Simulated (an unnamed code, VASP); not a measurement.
# Cross-check of GeF2 between VASP and the unnamed code

Wanted: the spread between two codes on one cell, functional and k mesh. The cell is taken from a series of runs on this material, whose earlier steps may have relaxed, scaled, displaced or heated it; both programs get it as it stands.

Program: the unnamed code. Level of theory: plane waves, with VASP 6.6.1 beside it; single point at PBEsol. Results are calculated unless marked as measured.

### 1. The structure

The cell holds 6 atoms: 2 Ge and 4 F. Cell: a = 3.537 Å, b = 6.127 Å, c = 27.600 Å, α = 90.0°, β = 90.0°, γ = 90.0°. It derives from GeF2. Vacuum lies along c.

### 2. VASP: single point, PBEsol

With cell and atoms fixed, the geometry can't cause a difference; cores, projectors, grids and the points listed under the comparison can.

Lines of VASP's logs that name or quote its potential files are left out.

INCAR

```
SYSTEM = GeF2
PREC = Accurate
ENCUT = 520
EDIFF = 1E-06
NELM = 120
ISMEAR = 0
SIGMA = 0.02
LREAL = .FALSE.
ALGO = Normal
GGA = PS
NBANDS = 34
LORBIT = 11
LWAVE = .FALSE.
LCHARG = .FALSE.
ISIF = 2
LDIPOL = .TRUE.
IDIPOL = 3
DIPOL = 0.5 0.5 0.362
LVHAR = .TRUE.
LASPH = .TRUE.
GGA_COMPAT = .FALSE.
EFERMI = MIDGAP
NELMDL = -8
KPAR = 2
```

POSCAR

```
GeF2
1.0
    3.5372703465      0.0000000000      0.0000000000
    0.0000000000      6.1267319602      0.0000000000
    0.0000000000      0.0000000000     27.6000000000
Ge F
2 4
Direct
    1.0000000000      0.9856488643      0.3618710340
    0.5000000000      0.5143511357      0.3627666471
    1.0000000000      0.4311984413      0.3982717682
    0.5000000000      0.7354682253      0.3966711672
    0.5000000000      0.0688015587      0.3263659129
    1.0000000000      0.7645317747      0.3279665139
```

KPOINTS

```
Automatic mesh
0
Gamma
6 4 1
0 0 0
```

The projector-augmented-wave data sets are Ge_d and F (PBE family, release 64).

The run is started by

```
$ mpirun -np 2 vasp_std
```

Numbers of over 12 decimals in the logs are rounded to 6 here.

Log:

```text
[banner, memory and clock lines left out]
running    2 mpi-ranks, on    1 nodes
 distrk:  each k-point on    1 cores,    2 groups
 distr:  one band on    1 cores,    1 groups

 POSCAR found type information on POSCAR GeF
 POSCAR found :  2 types and       6 ions
|                                                                             |
|               ----> ADVICE to this user running VASP <----                  |
|                                                                             |
|     You enforced a specific xc type in the INCAR file but a different       |
|     [... a line on the potential file left out ...]
|     I HOPE YOU KNOW WHAT YOU ARE DOING!                                     |
|                                                                             |

 LDA part: xc-table for (Slater+PW92), standard interpolation
 POSCAR, INCAR and KPOINTS ok, starting setup
 FFT: planning ... GRIDC
 FFT: planning ... GRID_SOFT
 FFT: planning ... GRID
 WAVECAR not read
 entering main loop
       N       E                     dE             d eps       ncg     rms          rms(c)
DAV:   1     0.599999480146E+03    0.60000E+03   -0.24697E+04  1016   0.157E+03
DAV:   2     0.894800517153E+02   -0.51052E+03   -0.49983E+03  1256   0.361E+02
DAV:   3    -0.249579642680E+02   -0.11444E+03   -0.11281E+03   960   0.193E+02
DAV:   4    -0.307530258934E+02   -0.57951E+01   -0.57798E+01  1040   0.545E+01
DAV:   5    -0.309010575383E+02   -0.14803E+00   -0.14780E+00  1126   0.898E+00
DAV:   6    -0.309058234585E+02   -0.47659E-02   -0.47650E-02  1182   0.152E+00
DAV:   7    -0.309058942493E+02   -0.70791E-04   -0.70787E-04  1134   0.160E-01
DAV:   8    -0.309058987690E+02   -0.45197E-05   -0.45195E-05  1168   0.359E-02    0.102E+01
DAV:   9    -0.284270551724E+02    0.24788E+01   -0.10175E+01  1284   0.417E+01    0.417E+00
DAV:  10    -0.284092489867E+02    0.17806E-01   -0.89556E-01   864   0.629E+00    0.253E+00
DAV:  11    -0.283776644746E+02    0.31585E-01   -0.14722E-01  1148   0.571E+00    0.649E-01
DAV:  12    -0.283767725096E+02    0.89197E-03   -0.31354E-02  1292   0.317E+00    0.149E-01
DAV:  13    -0.283772722352E+02   -0.49973E-03   -0.43537E-03  1104   0.615E-01    0.932E-02
DAV:  14    -0.283777577377E+02   -0.48550E-03   -0.15917E-03  1092   0.295E-01    0.485E-02
[...]
DAV:  20    -0.283782655209E+02   -0.52793E-04   -0.53457E-06   788   0.215E-02    0.155E-03
DAV:  21    -0.283783125015E+02   -0.46981E-04   -0.22349E-06   742   0.979E-03    0.237E-03
DAV:  22    -0.283783366561E+02   -0.24155E-04   -0.10320E-06   664   0.111E-02    0.459E-04
DAV:  23    -0.283783498972E+02   -0.13241E-04   -0.63335E-07   688   0.496E-03    0.800E-04
DAV:  24    -0.283783573444E+02   -0.74472E-05   -0.24995E-07   688   0.418E-03    0.541E-04
DAV:  25    -0.283783608142E+02   -0.34698E-05   -0.11144E-07   708   0.274E-03    0.146E-04
DAV:  26    -0.283783626252E+02   -0.18110E-05   -0.49134E-08   692   0.164E-03    0.177E-04
DAV:  27    -0.283783634023E+02   -0.77705E-06   -0.17941E-08   668   0.137E-03
   1 F= -.28378363E+02 E0= -.28378363E+02  d E =0.000000E+00
```

Parts of OUTCAR (step 2):

```text
ion  position               nearest neighbor table
   1  0.000  0.986  0.362-   6 1.65   5 2.09   5 2.09
   2  0.500  0.514  0.363-   4 1.65   3 2.09   3 2.09
   3  0.000  0.431  0.398-   2 2.09   2 2.09
   4  0.500  0.735  0.397-   2 1.65
   5  0.500  0.069  0.326-   1 2.09   1 2.09
   6  0.000  0.765  0.328-   1 1.65

  LATTYP: Found a simple orthorhombic cell.
 ALAT       =     3.5372703465
 B/A-ratio  =     1.7320508076
 C/A-ratio  =     7.8026266857

 Subroutine GETGRP returns: Found  4 space group operations
 (whereof  2 operations were pure point group operations)

The static configuration has the point symmetry C_1h.
 The point group associated with its full space group is C_2h.

 Found     12 irreducible k-points:

   k-points           NKPTS =     12   k-points in BZ     NKDIM =     12   number of bands    NBANDS=     34

   dimension x,y,z NGX =    28 NGY =   48 NGZ =  210
   dimension x,y,z NGXF=    56 NGYF=   96 NGZF=  420

   ENCUT  =  520.0 eV  38.22 Ry    6.18 a.u.   6.58 11.39 51.32*2*pi/ulx,y,z

   NELECT =      56.0000    total number of electrons

 k-points in reciprocal lattice and weights: Automatic mesh
   0.00000000  0.00000000  0.00000000       0.042
   0.16666667  0.00000000  0.00000000       0.083
   0.33333333  0.00000000  0.00000000       0.083
   0.50000000  0.00000000  0.00000000       0.042
   0.00000000  0.25000000  0.00000000       0.083
   0.16666667  0.25000000  0.00000000       0.167
   0.33333333  0.25000000  0.00000000       0.167
   0.50000000  0.25000000  0.00000000       0.083
   0.00000000  0.50000000  0.00000000       0.042
   0.16666667  0.50000000  0.00000000       0.083
   0.33333333  0.50000000  0.00000000       0.083
   0.50000000  0.50000000  0.00000000       0.042

 dipolmoment           0.000000      0.000000      0.000002 electrons x Angstroem

 average (electrostatic) potential at core
       1 -83.3511       2 -83.3511       3 -83.9137       4 -85.3733       5 -83.9137
       6 -85.3733

 E-fermi :  -4.0325

 k-point     1 :       0.0000    0.0000    0.0000
  band No.  band energies     occupation
    ...
     24      -9.3748      2.00000
     25      -9.0509      2.00000
     26      -8.4302      2.00000
     27      -7.1891      2.00000
     28      -6.0479      2.00000
     29      -2.2284      0.00000
     30      -1.5433      0.00000
     31       0.9417      0.00000
     32       1.0735      0.00000
     33       1.2857      0.00000
    ...

 k-point     2 :       0.1667    0.0000    0.0000
  band No.  band energies     occupation
    ...
     24      -9.3345      2.00000
     25      -8.9486      2.00000
     26      -8.4620      2.00000
     27      -6.8095      2.00000
     28      -5.9588      2.00000
     29      -1.6551      0.00000
     30      -1.4115      0.00000
     31       0.8099      0.00000
     32       1.2996      0.00000
     33       1.4132      0.00000
    ...

 k-point     3 :       0.3333    0.0000    0.0000
  band No.  band energies     occupation
    ...
     24      -9.2035      2.00000
     25      -8.7889      2.00000
     26      -8.5503      2.00000
     27      -6.1792      2.00000
     28      -5.8366      2.00000
     29      -1.1908      0.00000
     30      -0.6673      0.00000
     31       0.4260      0.00000
     32       0.5319      0.00000
     33       1.9800      0.00000
    ...

  Total        0.6960183     14.5722917      5.6115045      0.0000000      7.2702449      0.0000000
  in kB        1.8643395     39.0330261     15.0308548      0.0000000     19.4739212      0.0000000
  external PRESSURE =      18.6427401 kB  Pullay stress =       0.0000000 kB

  energy-cutoff  :      520.00
  volume of cell :      598.14
      direct lattice vectors                 reciprocal lattice vectors
     3.537270347  0.000000000  0.000000000     0.282703865  0.000000000  0.000000000
     0.000000000  6.126731960  0.000000000     0.000000000  0.163219153  0.000000000
     0.000000000  0.000000000 27.600000000     0.000000000  0.000000000  0.036231884

 POSITION                                       TOTAL-FORCE (eV/Angst)
 -----------------------------------------------------------------------------------
      0.00000      6.03881      9.98764         0.000000      4.339119      2.730243
      1.76864      3.15129     10.01236         0.000000     -4.339119     -2.730243
      0.00000      2.64184     10.99230         0.000000      0.047804      0.058225
      1.76864      4.50602     10.94812         0.000000      3.842528      3.042798
      1.76864      0.42153      9.00770         0.000000     -0.047804     -0.058225
      0.00000      4.68408      9.05188         0.000000     -3.842528     -3.042798
 -----------------------------------------------------------------------------------
    total drift:                                0.000000      0.000131      0.000365

  FREE ENERGIE OF THE ION-ELECTRON SYSTEM (eV)
  ---------------------------------------------------
  free  energy   TOTEN  =       -28.3783634023 eV

  energy  without entropy=      -28.3783634023  energy(sigma->0) =      -28.37836340

 vacuum level on the upper side and lower side of the slab         1.181         1.181

 total charge
# of ion       s       p       d       tot
------------------------------------------
    1        1.350   0.782  10.191  12.323
    2        1.350   0.782  10.191  12.323
    3        1.745   4.311   0.000   6.056
    4        1.751   4.399   0.000   6.150
    5        1.745   4.311   0.000   6.056
    6        1.751   4.399   0.000   6.150
--------------------------------------------------
tot          9.692  18.985  20.382  49.059

[... 3 further parts left out ...]
```

The run ends at a pressure of 1.86 GPa, with forces up to 5.1 eV/Å.

### 3. The unnamed code: single point, PBEsol

The unnamed code runs on its default PAW (the set named soft_2) files.

The same cell, functional, mesh and smearing now go to the unnamed code, which takes its cutoff from its data sets.

input.yaml

```yaml
crystal:
  lattice:
    - [3.5372703465, 0.0, 0.0]
    - [0.0, 6.1267319602, 0.0]
    - [0.0, 0.0, 27.6]
  atoms:
    - { symbol: Ge, position: [0.0, -0.0143511357, 0.361871034] }
    - { symbol: Ge, position: [0.5, 0.5143511357, 0.3627666471] }
    - { symbol: F, position: [0.0, 0.4311984413, 0.3982717682] }
    - { symbol: F, position: [0.5, 0.7354682253, 0.3966711672] }
    - { symbol: F, position: [0.5, 0.0688015587, 0.3263659129] }
    - { symbol: F, position: [1.0, 0.7645317747, 0.3279665139] }
  periodic: [true, true, false]
kpoints:
  mp_grid: { grid: [6, 4, 1] }
hamiltonian:
  xc: pbesol
scf:
  occupations: { method: gaussian, width: 0.02 }
output:
  forces: true
  stress: true
  eigenvalues: true
```

The run is started by

```
$ dft run input.yaml --threads 8 --pin off --max-ram 14336MiB --backend cpu --events-out ev --progress --plain --runs-dir out
```

Log:

```text
Engine: dft, x86_64-unknown-linux-gnu
Pseudopotentials: kind: paw
Pseudopotential: Ge, paw, valence charge 14, recommended cutoff 420 eV (normal), Ge.paw
Pseudopotential: F, paw, valence charge 7, recommended cutoff 420 eV (normal), F.paw
Functional definition: PBEsol
  exchange = pbesol_x
  correlation = pbesol_c
Crystal: 6 atoms, lattice volume = 598.145 Å³
Basis set: ecut = 420 eV, 11655 PW (Γ), exchange–correlation on 48×90×384 points (8 copies of the dense FFT grid, shifted against one another)
Bands: 34, of which v1, the nominal top of the filled ones, is band 28 counted from 1 (27 counted from 0)
Symmetry: 4 space group operations
Space group: P21/m (ITA 11), of the structure as read, at distance tolerance 8.4e-5 Å
k-points: 12 of 24
Non-local potential: Ge, projectors of the file, l = 0: 2, l = 1: 2, l = 2: 3, l = 3: 1
Non-local potential: F, projectors of the file, l = 0: 2, l = 1: 2, l = 2: 1
PAW form: soft (Blöchl's): semilocal exchange-correlation on the pseudo side does not see the compensation charge
PAW frozen core: Ge, regenerated for the run's functional, and the local potential with it (the file was generated under x = pbe(κ = 0.804, μ = 0.219515), c = pbe(β = 0.066725))
PAW frozen core: F, regenerated for the run's functional, and the local potential with it (the file was generated under x = pbe(κ = 0.804, μ = 0.219515), c = pbe(β = 0.066725))
PAW one-centre angular grid: Ge, 590 points (default); XC on 64 Gauss nodes
PAW one-centre angular grid: F, 110 points (default); XC on 64 Gauss nodes
Initial density: superposition of atomic densities (neutral atoms: chi_scale 0, normalization atom), corrected by the library's trained network
Initial wavefunctions: pseudopotential atomic-orbital guess
Functional: x = pbesol(κ = 0.804, μ = 0.123457), c = pbesol(β = 0.046)
SCF iter   1: F=—  HF=-11708.340108 eV  |F-HF|=—  |Δ(HF+E_count)|=         —  Δρ=4.68e-3  dr2=1.14e-1  ethr=1.77e-3  ⟨swp⟩=10.8  Hψ=2296  notcnv=0
preconditioner: auto → Resta (q_TF=auto, 1.838 Å⁻¹)  ε∞=1.3  [insulator: Δε(μ)=3.582 eV  Ē_g=19.908 eV  σ=0.020 eV  W_gap=1.00  n_scr=52 (ndim 8)  ℏωp=11.4 eV  f_vac=0.830  D(μ)=0.00/eV (n_scr^D=0)  ε∞_Penn≈1.3  vacuum switching on, ρ_ref=2.9e-2 e/Å³]
SCF iter   2: F=—  HF=-11708.322449 eV  |F-HF|=—  |Δ(HF+E_count)|=   1.77e-2  Δρ=2.77e-3  dr2=3.39e-2  ethr=2.03e-4  ⟨swp⟩=4.5  Hψ=1100  notcnv=0  defer=21
SCF iter   3: F=—  HF=-11708.315366 eV  |F-HF|=—  |Δ(HF+E_count)|=   7.08e-3  Δρ=6.53e-4  dr2=2.36e-3  ethr=6.06e-5  ⟨swp⟩=2.6  Hψ=644  notcnv=0  defer=21
SCF iter   4: F=—  HF=-11708.316074 eV  |F-HF|=—  |Δ(HF+E_count)|=   7.07e-4  Δρ=3.37e-4  dr2=4.37e-4  ethr=4.22e-6  ⟨swp⟩=3.4  Hψ=757  notcnv=0  defer=21
SCF iter   5: F=—  HF=-11708.316257 eV  |F-HF|=—  |Δ(HF+E_count)|=   1.84e-4  Δρ=9.59e-5  dr2=3.94e-5  ethr=7.80e-7  ⟨swp⟩=2.6  Hψ=780  notcnv=0  defer=21
SCF iter   6: F=—  HF=-11708.316426 eV  |F-HF|=—  |Δ(HF+E_count)|=   1.69e-4  Δρ=2.70e-5  dr2=2.20e-6  ethr=7.03e-8  ⟨swp⟩=2.8  Hψ=694  notcnv=0  defer=21
SCF iter   7: F=—  HF=-11708.316429 eV  |F-HF|=—  |Δ(HF+E_count)|=   2.35e-6  Δρ=6.72e-6  dr2=1.10e-7  ethr=3.92e-9  ⟨swp⟩=2.8  Hψ=780  notcnv=0  defer=21
SCF iter   8: F=-11708.316429 eV  HF=-11708.316429 eV  |F-HF|=3.46e-8  |Δ(HF+E_count)|=   4.06e-7  Δρ=1.08e-6  dr2=4.37e-9  ethr=1.79e-10  ⟨swp⟩=16.3  Hψ=2252  notcnv=0
SCF 1 converged in 8 iterations: F = -11708.316429 eV  dr2 = 4.37e-9
  greatest PAW one-centre occupation: 0.999 electrons in one spin orbital (limit 2), on the Ge atom at site 1 (counted from 0), in its partial waves of l = 2
SCF converged after 8 iterations
Free energy (F): -11708.316429 eV
Harris-Foulkes:  -11708.316429 eV  (|F-HF|=3.46e-8)
Internal energy: -11708.316429 eV  (E = F + TS)
E sigma→0 (E₀):  -11708.316429 eV
Fermi energy:    -5.201970 eV
--- Per-component energies (eV) ---
  E_band       = -1154.847816
  E_kinetic    = 1046.973648
  E_local      = -85741.119112  (includes V_loc(G=0)·N_el)
  E_nonlocal   = 1129.609010
  E_hartree    = 41906.615158
  E_xc         = -463.140845
  E_vxc        = -532.802036  (∫ρ·V_xc dr)
  E_paw        = -4723.184673  (= ΣΔE_a)
  E_vpaw       = -870.747356  (= ΣTr[D̂ρ^β])
  E_aug_tail   = 0.008739  (compensation charges beyond the density's cutoff)
  E_ewald      = 35133.916003
  E_core_change = 2.005643  (= ΣΔE_core)
  E_smearing   = -0.000000  (= −TS)
  E_closure    = 0.000000  (closes the sum)
  Σ components = -11708.316429   (vs F -11708.316429, Δ=0.00e0)
--- Forces (eV/Å), atoms counted from 1 ---
  atom   1  Ge     0.00000000     4.27158112     2.65545103
  atom   2  Ge    -0.00000000    -4.27158112    -2.65545103
  atom   3  F      0.00000000     0.06273028     0.02612414
  atom   4  F      0.00000000     3.77928074     3.00502115
  atom   5  F     -0.00000000    -0.06273028    -0.02612414
  atom   6  F     -0.00000000    -3.77928074    -3.00502115
  max |Σ_I F_I| component: 0.00e0 eV/Å
--- 2D stress c σ (N/m, compression-positive) ---
        0.446359      -0.000000       0.000000
       -0.000000      10.742270       0.000000
        0.000000       0.000000       0.000000
  P = ½ c Tr σ = 5.5943 N/m
--- Band table (eV; the first three rows and the last of 12) ---
  k-point 0: bands = [... 24 lower, -10.2195, -9.6036, -8.3570, -7.2271, -3.3848, -2.7054, -0.2439 (-0.2505°), -0.1198 (-0.1362°), ... 2 higher]
  k-point 1: bands = [... 24 lower, -10.0771, -9.6728, -8.1696, -7.3131, -3.3166, -2.6287, -0.1789 (-0.1801°), 0.0283 (0.0235°), ... 2 higher]
  k-point 2: bands = [... 24 lower, -9.9574, -9.7602, -7.9251, -7.4728, -3.1856, -2.5951, -0.4469 (-0.4469°), 0.1814 (0.1813°), ... 2 higher]
  k-point 11: bands = [... 24 lower, -9.7285, -9.7285, -7.1752, -7.1752, -1.9909, -1.9909, -0.9709, -0.9709, ... 2 higher]
  ° read free of the cell's end (the report's vacuum.weakly_bound_levels)
```

Wall time 1.5 s (8 threads of Intel Xeon 6975P-C (Granite Rapids), shared host).

Reading the cycles: dr2 is the Hartree energy of the density residual (eV), the measure of convergence; HF is the Harris–Foulkes estimate of the energy, which meets the free energy F at convergence.

### 4. Differences

Known differences besides the potentials themselves: the unnamed code cuts the interaction across the vacuum, VASP repeats the sheet with a dipole correction; the cutoff is 420 eV in the unnamed code and 520 eV in VASP; the unnamed code makes its cores anew for this functional, VASP keeps those of its PBE data sets. Total energies have different zeros and are not compared.

Both answers:

```
              quantity  unnamed  VASP  difference
gap on the k mesh (eV)   3.634  3.608      +0.026
```

Forces (eV/Å; atoms numbered as in POSCAR):

```
atom        unnamed x, y, z           VASP x, y, z
 Ge1    0.000, 4.272, 2.655    0.000, 4.339, 2.730
 Ge2  0.000, -4.272, -2.655  0.000, -4.339, -2.730
  F3    0.000, 0.063, 0.026    0.000, 0.048, 0.058
  F4    0.000, 3.779, 3.005    0.000, 3.843, 3.043
  F5  0.000, -0.063, -0.026  0.000, -0.048, -0.058
  F6  0.000, -3.779, -3.005  0.000, -3.843, -3.043
```

The forces differ by 43 meV/Å r.m.s., which is 1.8 % of the r.m.s. force of 2.36 eV/Å (both taken over all components). A gap on the mesh is an upper bound, since the band edges may lie between its points.

(Part 1 of 2 ends here.)

[Lines on the potential files, build, host, timing and source positions are cut from VASP's logs without a mark.]

[Logs are printed without paths, hosts, clocks, repeated set-up lines and the standing remarks that a program may print on its own settings, such as how far it seeks lower states.]

[Hosts, paths, dates, database ids (printed as entryN), source tags and the programs' standing remarks are cut or masked in the printed files.]
